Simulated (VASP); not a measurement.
All values below come from PBEsol GGA, VASP's PBE PAW potentials (set 64) (plane waves; VASP 6.6.1).

A VASP calculation is set up with these files.

INCAR:
```
# general
SYSTEM  = SrTiO3
PREC    = Accurate
ENCUT   = 520
LREAL   = F
LASPH   = T

# electronic loop
EDIFF   = 1E-6
NELM    = 100
ALGO    = Normal
LMAXMIX = 4

# smearing
ISMEAR  = 0
SIGMA   = 0.05

# functional
GGA     = PS

# ions
IBRION  = 2
NSW     = 60
ISIF    = 3
EDIFFG  = -0.02

# output
LWAVE   = F
LCHARG  = F
```

File KPOINTS:
```
Automatic mesh
0
Gamma
5 5 5
0 0 0
```

POSCAR:
```
SrTiO3
1
    3.8957750183     0.0000000000     0.0000000000
    0.0000000000     3.8957750183    -0.0000000000
   -0.0000000000     0.0000000000     3.8992201680
Sr Ti O
1 1 3
Direct
  0.0000000000   0.0000000000   0.0007724117
  0.5000000000   0.5000000000   0.4989592765
  0.5000000000   0.0000000000   0.5044358743
  0.0000000000   0.5000000000   0.5044358743
  0.5000000000   0.5000000000   0.0042005633
```

POTCAR, in this order: Sr_sv Ti_sv O (PBE.64 set). Program: vasp_std.

Task: Estimate the energy per atom (σ→0).

Result: 
- energy per atom (σ→0): -8.403 eV/atom

### OSZICAR
```
...
DAV:  10    -0.420204388770E+02   -0.43372E-02   -0.12134E-01  1216   0.247E+00    0.757E-01
DAV:  11    -0.420134050155E+02    0.70339E-02   -0.62760E-02  1336   0.206E+00    0.208E-01
DAV:  12    -0.420130794890E+02    0.32553E-03   -0.31157E-03  1128   0.652E-01    0.690E-02
DAV:  13    -0.420130776275E+02    0.18615E-05   -0.29747E-04  1272   0.172E-01    0.367E-02
DAV:  14    -0.420130846994E+02   -0.70719E-05   -0.82536E-05  1256   0.882E-02    0.143E-02
DAV:  15    -0.420130829088E+02    0.17906E-05   -0.10906E-05  1184   0.347E-02    0.438E-03
DAV:  16    -0.420130831638E+02   -0.25502E-06   -0.10022E-06   560   0.111E-02
   1 F= -.42013083E+02 E0= -.42013083E+02  d E =-.420131E+02
```

The compound is SrTiO3 in a perovskite cell close to the ideal cubic form, but slightly tetragonal and polar (P4mm), with the ions shifted along c; the real compound is cubic at room temperature and distorts at low temperature by rotations of its octahedra, which this five-atom cell can't show. It was relaxed first. The start is the result of an earlier pass.
